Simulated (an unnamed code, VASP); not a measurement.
# HfTi2 (HfTi2 in the C11b ordering): VASP beside the unnamed code

Wanted: the spread between two codes on one cell, functional and k mesh. The cell is generated by rule, not measured, and may not be a known phase. The cell is taken from a series of runs on this material, whose earlier steps may have relaxed, scaled, displaced or heated it; both programs get it as it stands.

Main program and level: unnamed code; plane waves, with VASP 6.6.1 beside it; PBE.

The structure was built from a prototype and need not be the compound's stable phase.

## 1. Starting point

Symmetry: I4/mmm, No. 139, tetragonal system. The conventional cell has a = 3.377 Å, b = 3.377 Å, c = 10.130 Å, α = 90.00°, β = 90.00°, γ = 90.00°. Nearest to Hf lie 8 Ti at 2.92 Å. Nearest to Ti lie 4 Hf at 2.92 Å and 4 Ti at 2.92 Å. Farther neighbours are not listed.

Coordinates:

```
Hf Ti
1.0
     3.37671    0.00000    0.00000
     0.00000    3.37671    0.00000
     1.68836    1.68836    5.06507
Hf Ti
1 2
Direct
  0.00000 0.00000 0.00000
  0.66667 0.66667 0.66667
  0.33333 0.33333 0.33333
```

## 2. VASP: single point, PBE

A single point takes one fixed geometry, so differences don't come from the geometry; what else differs is listed under the comparison.

Lines of VASP's logs that name or quote its potential files are left out.

INCAR reads:

```
SYSTEM = HfTi2
PREC = Accurate
ENCUT = 500
EDIFF = 1E-06
NELM = 120
ISMEAR = 0
SIGMA = 0.1
LREAL = .FALSE.
ALGO = Normal
GGA = PE
NBANDS = 23
LASPH = .TRUE.
LORBIT = 11
LWAVE = .FALSE.
LCHARG = .FALSE.
ISIF = 2
GGA_COMPAT = .FALSE.
```

POSCAR reads:

```
HfTi2
1.0
    3.3767100000      0.0000000000      0.0000000000
    0.0000000000      3.3767100000      0.0000000000
    1.6883600000      1.6883600000      5.0650700000
Hf Ti
1 2
Direct
    0.0000000000      0.0000000000      0.0000000000
    0.6666666650      0.6666666650      0.6666666700
    0.3333333350      0.3333333350      0.3333333300
```

KPOINTS reads:

```
Automatic mesh
0
Gamma
6 6 6
0 0 0
```

Potentials, in the order of the species: Hf_pv and Ti_sv (PBE family, release 64).

On the command line:

```console
mpirun -np 1 vasp_std
```

Numbers of over 12 decimals in the logs are rounded to 6 here.

Log:

```text
[banner, memory and clock lines left out]
running    1 mpi-ranks, on    1 nodes
 distrk:  each k-point on    1 cores,    1 groups
 distr:  one band on    1 cores,    1 groups

 POSCAR found type information on POSCAR HfTi
 POSCAR found :  2 types and       3 ions
 LDA part: xc-table for (Slater+PW92), standard interpolation
 POSCAR, INCAR and KPOINTS ok, starting setup
 FFT: planning ... GRIDC
 FFT: planning ... GRID_SOFT
 FFT: planning ... GRID
 WAVECAR not read
 entering main loop
       N       E                     dE             d eps       ncg     rms          rms(c)
DAV:   1     0.346948754381E+03    0.34695E+03   -0.17456E+04  1380   0.165E+03
DAV:   2     0.976175446792E+01   -0.33719E+03   -0.33024E+03  1443   0.486E+02
DAV:   3    -0.253815412889E+02   -0.35143E+02   -0.34111E+02  2688   0.126E+02
DAV:   4    -0.279957258450E+02   -0.26142E+01   -0.26001E+01  1818   0.290E+01
DAV:   5    -0.281918333961E+02   -0.19611E+00   -0.19608E+00  2093   0.674E+00    0.581E+01
DAV:   6    -0.265454666487E+02    0.16464E+01   -0.33937E+01  1914   0.458E+01    0.118E+01
DAV:   7    -0.261868783646E+02    0.35859E+00   -0.25466E+01  1893   0.263E+01    0.286E+01
DAV:   8    -0.251251045503E+02    0.10618E+01   -0.76967E+00  1915   0.180E+01    0.293E+00
DAV:   9    -0.251529902549E+02   -0.27886E-01   -0.32751E-01  2119   0.336E+00    0.125E+00
DAV:  10    -0.251531491120E+02   -0.15886E-03   -0.12928E-02  1938   0.830E-01    0.452E-01
DAV:  11    -0.251537540702E+02   -0.60496E-03   -0.26002E-03  1688   0.479E-01    0.202E-01
DAV:  12    -0.251537121074E+02    0.41963E-04   -0.22494E-04  2144   0.127E-01    0.794E-02
DAV:  13    -0.251537342491E+02   -0.22142E-04   -0.84772E-05  1807   0.733E-02    0.817E-03
DAV:  14    -0.251537340884E+02    0.16074E-06   -0.74064E-06  1706   0.223E-02
   1 F= -.25153734E+02 E0= -.25136517E+02  d E =-.344345E-01
```

OUTCAR, selected parts (step 2):

```text
ion  position               nearest neighbor table
   1  0.000  0.000  0.000-   2 2.92   3 2.92   2 2.92   3 2.92   3 2.92   2 2.92   3 2.92   2 2.92
                             3 3.38   2 3.38
   2  0.667  0.667  0.667-   1 2.92   1 2.92   1 2.92   1 2.92   1 3.38
   3  0.333  0.333  0.333-   1 2.92   1 2.92   1 2.92   1 2.92   1 3.38

  LATTYP: Found a body centered tetragonal cell.
 ALAT       =     3.3767100000
 C/A-ratio  =     3.0000029615

 Subroutine GETGRP returns: Found 16 space group operations
 (whereof 16 operations were pure point group operations)

The static configuration has the point symmetry D_4h.

 Found     30 irreducible k-points:

   k-points           NKPTS =     30   k-points in BZ     NKDIM =     30   number of bands    NBANDS=     23

   dimension x,y,z NGX =    28 NGY =   28 NGZ =   42
   dimension x,y,z NGXF=    56 NGYF=   56 NGZF=   84

   ENCUT  =  500.0 eV  36.75 Ry    6.06 a.u.   6.16  6.16 10.21*2*pi/ulx,y,z

   NELECT =      34.0000    total number of electrons

 k-points in reciprocal lattice and weights: Automatic mesh
   0.00000000  0.00000000  0.00000000       0.005
   0.16666667  0.00000000  0.00000000       0.037
   0.33333333  0.00000000  0.00000000       0.037
   0.50000000  0.00000000  0.00000000       0.019
   0.16666667  0.16666667  0.00000000       0.037
   0.33333333  0.16666667 -0.00000000       0.074
   0.50000000  0.16666667  0.00000000       0.074
  -0.33333333  0.16666667  0.00000000       0.074
  -0.16666667  0.16666667  0.00000000       0.019
[...]
-0.16666667 -0.16666667  0.33333333       0.019
   0.00000000  0.00000000  0.50000000       0.005

 average (electrostatic) potential at core
       1 -35.1006       2 -73.9927       3 -73.9927

 E-fermi :   6.5942

 k-point     1 :       0.0000    0.0000    0.0000
  band No.  band energies     occupation
    ...
     12       0.2379      2.00000
     13       4.4013      2.00000
     14       5.1139      2.00000
     15       5.2029      2.00000
     16       5.6343      2.00000
     17       7.6225      0.00000
     18       7.6225      0.00000
     19       7.6378      0.00000
     20       8.4489      0.00000
     21       8.4489      0.00000
    ...

 k-point     2 :       0.1667    0.0000    0.0000
  band No.  band energies     occupation
    ...
     12       0.7729      2.00000
     13       4.5051      2.00000
     14       5.0917      2.00000
     15       5.3098      2.00000
     16       5.8983      2.00000
     17       7.4955      0.00000
     18       7.5550      0.00000
     19       7.5735      0.00000
     20       8.0073      0.00000
     21       8.3069      0.00000
    ...

 k-point     3 :       0.3333    0.0000    0.0000
  band No.  band energies     occupation
    ...
     12       2.1618      2.00000
     13       4.1714      2.00000
     14       4.8752      2.00000
     15       5.7938      2.00000
     16       6.5869      1.08141
     17       6.8381      0.00056
     18       7.2439      0.00000
     19       7.2538      0.00000
     20       7.6179      0.00000
     21       8.1797      0.00000
    ...

  Total       -0.7260546     -0.7260546     -0.7035392     -0.0000000     -0.0000007     -0.0000007
  in kB      -20.1421985    -20.1421985    -19.5175770     -0.0000000     -0.0000193     -0.0000193
  external PRESSURE =     -19.9339913 kB  Pullay stress =       0.0000000 kB

  energy-cutoff  :      500.00
  volume of cell :       57.75
      direct lattice vectors                 reciprocal lattice vectors
     3.376710000  0.000000000  0.000000000     0.296146249  0.000000000 -0.098715611
     0.000000000  3.376710000  0.000000000     0.000000000  0.296146249 -0.098715611
     1.688360000  1.688360000  5.065070000     0.000000000  0.000000000  0.197430638

 POSITION                                       TOTAL-FORCE (eV/Angst)
 -----------------------------------------------------------------------------------
      0.00000      0.00000      0.00000        -0.000000     -0.000000      0.000000
      3.37671      3.37671      3.37671        -0.000001     -0.000001     -0.663528
      1.68836      1.68836      1.68836         0.000001      0.000001      0.663528
 -----------------------------------------------------------------------------------
    total drift:                                0.000000      0.000000      0.000000

  FREE ENERGIE OF THE ION-ELECTRON SYSTEM (eV)
  ---------------------------------------------------
  free  energy   TOTEN  =       -25.1537340884 eV

  energy  without entropy=      -25.1192996064  energy(sigma->0) =      -25.13651685

 total charge
# of ion       s       p       d       tot
------------------------------------------
    1        0.404   6.360   1.640   8.404
    2        2.230   6.105   1.886  10.221
    3        2.230   6.105   1.886  10.221
--------------------------------------------------
tot          4.864  18.570   5.413  28.846

[... 3 further parts left out ...]
```

The k-mesh is coarse for a metal. Harder data sets than Hf_pv exist (the GW ones), and pressures, volumes and forces can shift noticeably with them.

## 3. The unnamed code: single point, PBE

The unnamed code runs on its default PAW (the set named soft_2) files.

The same cell, functional, mesh and smearing now go to the unnamed code, which takes its cutoff from its data sets.

input.yaml reads:

```yaml
crystal:
  lattice:
    - [3.37671, 0.0, 0.0]
    - [0.0, 3.37671, 0.0]
    - [1.68836, 1.68836, 5.06507]
  atoms:
    - { symbol: Hf, position: [0.0, 0.0, 0.0] }
    - { symbol: Ti, position: [0.66666667, 0.66666667, 0.66666667] }
    - { symbol: Ti, position: [0.33333333, 0.33333333, 0.33333333] }
kpoints:
  mp_grid: { grid: [6, 6, 6] }
hamiltonian:
  xc: pbe
scf:
  occupations: { method: gaussian, width: 0.1 }
output:
  forces: true
  stress: true
  eigenvalues: true
```

On the command line:

```console
dft run input.yaml --threads 4 --pin off --max-ram 8192MiB --backend cpu --events-out ev --progress --plain --runs-dir out
```

Log:

```text
Engine: dft, aarch64-unknown-linux-gnu
Pseudopotentials: kind: paw
Pseudopotential: Hf, paw, valence charge 26, recommended cutoff 420 eV (normal), Hf.paw
Pseudopotential: Ti, paw, valence charge 12, recommended cutoff 420 eV (normal), Ti.paw
Functional definition: PBE
  parameter kappa = 0.804
  parameter beta = 0.066725
  exchange = pbe_x(kappa = kappa, mu = beta*pi^2/3)
  correlation = pbe_c(beta = beta)
Crystal: 3 atoms, lattice volume = 57.753 Å³
Basis set: ecut = 420 eV, 1157 PW (Γ), exchange–correlation on 48×48×80 points (8 copies of the dense FFT grid, shifted against one another)
Bands: 30, of which v1, the nominal top of the filled ones, is band 25 counted from 1 (24 counted from 0)
Symmetry: 16 space group operations
Space group: I4/mmm (ITA 139), of the structure as read, at distance tolerance 3.9e-5 Å
k-points: 30 of 216
Non-local potential: Hf, projectors of the file, l = 0: 3, l = 1: 2, l = 2: 2, l = 3: 3
Non-local potential: Ti, projectors of the file, l = 0: 3, l = 1: 2, l = 2: 3, l = 3: 1
PAW form: soft (Blöchl's): semilocal exchange-correlation on the pseudo side does not see the compensation charge
PAW one-centre angular grid: Hf, 590 points (default); XC on 64 Gauss nodes
PAW one-centre angular grid: Ti, 590 points (default); XC on 64 Gauss nodes
Initial density: superposition of atomic densities (neutral atoms: chi_scale 0, normalization atom), corrected by the library's trained network
Initial wavefunctions: pseudopotential atomic-orbital guess
Functional: x = pbe(κ = 0.804, μ = 0.219515), c = pbe(β = 0.066725)
SCF iter   1: F=—  HF=-20720.255426 eV  |F-HF|=—  |Δ(HF+E_count)|=         —  Δρ=3.70e-3  dr2=1.96e-2  ethr=1.77e-3  ⟨swp⟩=3.2  Hψ=2803  notcnv=0
preconditioner: auto → Kerker (q_TF=auto, 2.664 Å⁻¹)  [metal: Δε(μ)=0.034 eV  Ē_g=7.971 eV  σ=0.100 eV  W_gap=0.19  n_scr=24 (ndim 8)  ℏωp=24.9 eV  f_vac=0.000  D(μ)=6.81/eV (n_scr^D=110)]
SCF iter   2: F=—  HF=-20720.253891 eV  |F-HF|=—  |Δ(HF+E_count)|=   1.53e-3  Δρ=1.67e-3  dr2=3.57e-3  ethr=3.92e-5  ⟨swp⟩=1.2  Hψ=1146  notcnv=0
SCF iter   3: F=—  HF=-20720.253438 eV  |F-HF|=—  |Δ(HF+E_count)|=   4.54e-4  Δρ=5.04e-4  dr2=1.97e-4  ethr=7.15e-6  ⟨swp⟩=2.0  Hψ=1026  notcnv=0
SCF iter   4: F=—  HF=-20720.253416 eV  |F-HF|=—  |Δ(HF+E_count)|=   2.16e-5  Δρ=2.65e-4  dr2=5.14e-5  ethr=3.94e-7  ⟨swp⟩=2.1  Hψ=1632  notcnv=0
SCF iter   5: F=—  HF=-20720.253349 eV  |F-HF|=—  |Δ(HF+E_count)|=   6.71e-5  Δρ=8.62e-5  dr2=5.12e-6  ethr=1.03e-7  ⟨swp⟩=2.0  Hψ=1376  notcnv=0
SCF iter   6: F=-20720.253348 eV  HF=-20720.253348 eV  |F-HF|=3.07e-9  |Δ(HF+E_count)|=   1.03e-6  Δρ=1.35e-5  dr2=8.46e-8  ethr=2.00e-10  ⟨swp⟩=4.4  Hψ=3896  notcnv=0
SCF 1 converged in 6 iterations: F = -20720.253348 eV  dr2 = 8.46e-8
  greatest PAW one-centre occupation: 0.999 electrons in one spin orbital (limit 2), on the Ti atom at site 2 (counted from 0), in its partial waves of l = 0
SCF converged after 6 iterations
Free energy (F): -20720.253348 eV
Harris-Foulkes:  -20720.253348 eV  (|F-HF|=3.07e-9)
Internal energy: -20720.218902 eV  (E = F + TS)
E sigma→0 (E₀):  -20720.236125 eV
Entropy (-TS):   -0.034445 eV (-11.482 meV/atom)
Fermi energy:    15.424496 eV
--- Per-component energies (eV) ---
  E_band       = -326.025284
  E_kinetic    = 969.550360
  E_local      = -7384.377799  (includes V_loc(G=0)·N_el)
  E_nonlocal   = -1227.362436
  E_hartree    = 3373.438666
  E_xc         = -494.859707
  E_vxc        = -509.821966  (∫ρ·V_xc dr)
  E_paw        = -9023.479776  (= ΣΔE_a)
  E_vpaw       = 1079.103683  (= ΣTr[D̂ρ^β])
  E_aug_tail   = 0.000219  (compensation charges beyond the density's cutoff)
  E_ewald      = -6933.128429
  E_smearing   = -0.034445  (= −TS)
  E_closure    = 0.000000  (closes the sum)
  Σ components = -20720.253348   (vs F -20720.253348, Δ=0.00e0)
--- Forces (eV/Å), atoms counted from 1 ---
  atom   1  Hf     0.00000000     0.00000000     0.00000000
  atom   2  Ti    -0.00000033    -0.00000033    -0.66129189
  atom   3  Ti     0.00000033     0.00000033     0.66129189
  max |Σ_I F_I| component: 2.22e-16 eV/Å
--- Stress (GPa, compression-positive) ---
       -1.683973       0.000000       0.000000
        0.000000      -1.683973       0.000000
        0.000000       0.000000      -1.621663
  P = ⅓ Tr σ = -1.6632 GPa (-16.632 kbar)
--- Band table (eV; the first three rows and the last of 30) ---
  k-point 0: bands = [... 21 lower, 13.9419, 14.0285, 14.4728, 16.4523, 16.4523, 16.4680, 17.2892, 17.2892, ... 1 higher]
  k-point 1: bands = [... 21 lower, 13.6417, 13.7101, 15.0391, 16.4215, 16.4215, 16.5409, 17.0259, 17.0259, ... 1 higher]
  k-point 2: bands = [... 21 lower, 13.3018, 13.3645, 15.8861, 16.3585, 16.3585, 16.7279, 16.7279, 16.7380, ... 1 higher]
  k-point 29: bands = [... 21 lower, 14.5804, 14.7552, 14.7937, 14.9700, 15.0749, 15.8127, 16.3062, 18.1223, ... 1 higher]
```

Run time: 2 s. Hardware: 4 threads of Arm Neoverse V1, shared host.

The column dr2 measures how far the density is from self-consistency, as an energy; F and HF (Harris–Foulkes) agree once it is small.

The run ends at a pressure of -1.66 GPa, with forces up to 0.66 eV/Å.

## 4. Comparison

Known differences besides the potentials themselves: the data sets hold 50 valence electrons in the unnamed code (on its default PAW (the set named soft_2) files) and 34 in VASP; the cutoff is 420 eV in the unnamed code and 500 eV in VASP. Total energies have different zeros and are not compared.

The two programs side by side:

```csv
quantity,unnamed code,VASP,difference
pressure (GPa),-1.66,-1.99,+0.33
```

Forces (eV/Å; atoms numbered as in POSCAR):

```csv
atom,"unnamed code x, y, z","VASP x, y, z"
Hf1,"0.000, 0.000, 0.000","0.000, 0.000, 0.000"
Ti2,"0.000, 0.000, -0.661","0.000, 0.000, -0.664"
Ti3,"0.000, 0.000, 0.661","0.000, 0.000, 0.664"
```

The forces differ by 1.1 meV/Å r.m.s., which is 0.3 % of the r.m.s. force of 0.313 eV/Å (both taken over all components).

## 5. Summary of results

```yaml
r_m_s_force_difference_single_point_pbe: 0.34 % of the r.m.s. force
```

What this shows: The r.m.s. force difference is 0.34 % of the r.m.s. force (single point, PBE), within the 3 % picked in this series as the mark of a large difference. The data sets hold unlike numbers of valence electrons (50 in the unnamed code and 34 in VASP), so part of the differences may come from the potentials. Such differences can come from data sets, numerical settings and the points named under the comparisons, not from the functional's error against experiment.

[Lines on the potential files, build, host, timing and source positions are cut from VASP's logs without a mark.]

[Logs are printed without paths, hosts, clocks, repeated set-up lines and the standing remarks that a program may print on its own settings, such as how far it seeks lower states.]

[Hosts, paths, dates, database ids (printed as entryN), source tags and the programs' standing remarks are cut or masked in the printed files.]

[VASP runs that did not converge can be left out without a line of their own.]
